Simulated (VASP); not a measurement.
GdSe, 2 atoms in the cell. The structure is cubic, space group Fm-3m (No. 225). The conventional cell has a = 5.771 Å, b = 5.771 Å, c = 5.771 Å, α = 90.00°, β = 90.00°, γ = 90.00°. Gd (site symmetry m-3m) has 6 Se at 2.89 Å as nearest neighbours. Se (site symmetry m-3m) has 6 Gd at 2.89 Å as nearest neighbours. The cell comes from a database or a generator and needn't be the stable form of this composition.

* Program: VASP 6.6.1
* Task: single point
* Functional: PBEsol
* Potentials or basis: VASP PAW PBE potentials, release 64 (Gd, Se)
* Cutoff: 520 eV
* k mesh: 6 × 6 × 6
* Occupations: gaussian, width 0.05 eV
* Spin: collinear spin, ferromagnetic start
* Starting moments: [7.0, 0.0] μB
* Hubbard terms: Gd f U = 7 eV
* Further INCAR settings: ALGO = Fast; EDIFF = 1e-06; NBANDS = 23

Potentials or basis: VASP PAW PBE potentials, release 64 (Gd, Se).

Run with:

```bash
$ cat potpaw_PBE.64/Gd/POTCAR potpaw_PBE.64/Se/POTCAR > POTCAR
$ mpirun -np 1 vasp_std > vasp.out
```

Hardware: 1 thread of Intel(R) Xeon(R) Platinum 8488C (Sapphire Rapids), with other jobs on the host.

How long does it take, and how much memory?

Wall time 3.1 min on 1 thread of Intel(R) Xeon(R) Platinum 8488C (Sapphire Rapids) (shared host), peak memory 0.21 GiB. Counts: scf iterations 57, k points 16.
